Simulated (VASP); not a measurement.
Output of a VASP run:

OSZICAR:
```
       N       E                     dE             d eps       ncg     rms          rms(c)
DAV:   1     0.400250739565E+03    0.40025E+03   -0.22037E+04   288   0.167E+03
DAV:   2    -0.220561086656E+02   -0.42231E+03   -0.41420E+03   392   0.549E+02
DAV:   3    -0.474340844526E+02   -0.25378E+02   -0.25320E+02   488   0.121E+02
DAV:   4    -0.481542474534E+02   -0.72016E+00   -0.71976E+00   448   0.178E+01
DAV:   5    -0.481666164829E+02   -0.12369E-01   -0.12369E-01   464   0.221E+00    0.195E+01
DAV:   6    -0.390767744000E+02    0.90898E+01   -0.56727E+01   408   0.522E+01    0.862E+00
DAV:   7    -0.388202607548E+02    0.25651E+00   -0.45495E+00   408   0.155E+01    0.428E+00
DAV:   8    -0.388180571355E+02    0.22036E-02   -0.59935E-01   504   0.670E+00    0.139E+00
DAV:   9    -0.388051812793E+02    0.12876E-01   -0.10808E-01   440   0.261E+00    0.629E-01
DAV:  10    -0.388062559631E+02   -0.10747E-02   -0.15582E-02   400   0.102E+00    0.158E-01
DAV:  11    -0.388065261148E+02   -0.27015E-03   -0.16317E-03   464   0.347E-01    0.532E-02
DAV:  12    -0.388065544289E+02   -0.28314E-04   -0.27861E-04   384   0.119E-01    0.298E-02
DAV:  13    -0.388065677864E+02   -0.13357E-04   -0.62767E-05   440   0.706E-02    0.110E-02
DAV:  14    -0.388065698847E+02   -0.20983E-05   -0.72295E-06   416   0.213E-02    0.413E-03
DAV:  15    -0.388065698540E+02    0.30672E-07   -0.78415E-07   248   0.798E-03
   1 F= -.38806570E+02 E0= -.38806570E+02  d E =-.487487E-15
```

### OUTCAR
```
------------------------ aborting loop because EDIFF is reached ----------------------------------------
  FORCE on cell =-STRESS in cart. coord.  units (eV):
  Direction    XX          YY          ZZ          XY          YZ          ZX
  --------------------------------------------------------------------------------------
  Total       -0.3001138     -0.3001138      0.0979191      0.0000000      0.0000000      0.0000000
  in kB       -7.2642744     -7.2642744      2.3701376      0.0000000      0.0000000      0.0000000
  external PRESSURE =      -4.0528037 kB  Pullay stress =       0.0000000 kB
  volume of cell :       66.19
      direct lattice vectors                 reciprocal lattice vectors
     4.012970000  0.000000000  0.000000000     0.249191995  0.000000000  0.000000000
     0.000000000  4.012970000  0.000000000     0.000000000  0.249191995  0.000000000
     0.000000000  0.000000000  4.110290000     0.000000000  0.000000000  0.243291836
 POSITION                                       TOTAL-FORCE (eV/Angst)
 -----------------------------------------------------------------------------------
      2.00649      2.00649      2.05494        -0.000000     -0.000000     -0.006388
      0.00000      0.00000      0.06133         0.000000      0.000000      0.778588
      2.00649      0.00000      4.00400         0.000000      0.000000     -0.131358
      0.00000      2.00649      4.00400        -0.000000      0.000000     -0.131358
      0.00000      0.00000      1.93862        -0.000000      0.000000     -0.509484
 -----------------------------------------------------------------------------------
    total drift:                                0.000000     -0.000000     -0.000449
  FREE ENERGIE OF THE ION-ELECTRON SYSTEM (eV)
  ---------------------------------------------------
  free  energy   TOTEN  =       -38.8065698540 eV

  energy  without entropy=      -38.8065698540  energy(sigma->0) =      -38.80656985
```
(Selected blocks of OUTCAR.)

File POSCAR:
```
KNbO3
1
    4.0129700000     0.0000000000     0.0000000000
    0.0000000000     4.0129700000     0.0000000000
    0.0000000000     0.0000000000     4.1102900000
K Nb O
1 1 3
Direct
  0.5000000000   0.5000000000   0.4999500000
  0.0000000000   0.0000000000   0.0149200000
  0.5000000000   0.0000000000   0.9741400000
  0.0000000000   0.5000000000   0.9741400000
  0.0000000000   0.0000000000   0.4716500000
```

Q: Write an INCAR and KPOINTS that could have produced this output.

A: One answer among several that fit: the input of the run itself, PBE GGA, plane waves, VASP's PBE PAW potentials (set 64).

INCAR:
```
LREAL=F   # projection in real space or not
GGA=PE   # PBE
ALGO=Normal
ISMEAR=0
ENCUT=520   # plane-wave cut-off (eV)
PREC=Accurate
LCHARG=F
NELM=100   # most electronic steps
SYSTEM=KNbO3
SIGMA=0.05
ISIF=2   # forces and stress, cell fixed
EDIFF=1E-6   # SCF stop (eV)
LASPH=T   # aspherical one-centre terms
LMAXMIX=4   # l cut-off of mixed one-centre charges
LWAVE=F
```

KPOINTS:
```
Automatic mesh
0
Monkhorst-Pack
3 3 3
0 0 0
```

POTCAR, in this order: K_sv Nb_sv O (PBE.64 set). Program: vasp_std.

The structure comes from a computed database's KNbO3 entry (P4mm); how it stands against other phases isn't given here. The cell was not relaxed at this level. The k-mesh is coarse (spacing up to 0.52 per Å, 2π included), so the numbers may not be converged in it. The run is one of a series of settings (KPOINTS 3×3×3 Monkhorst-Pack mesh against the base run), some of them coarse on purpose.
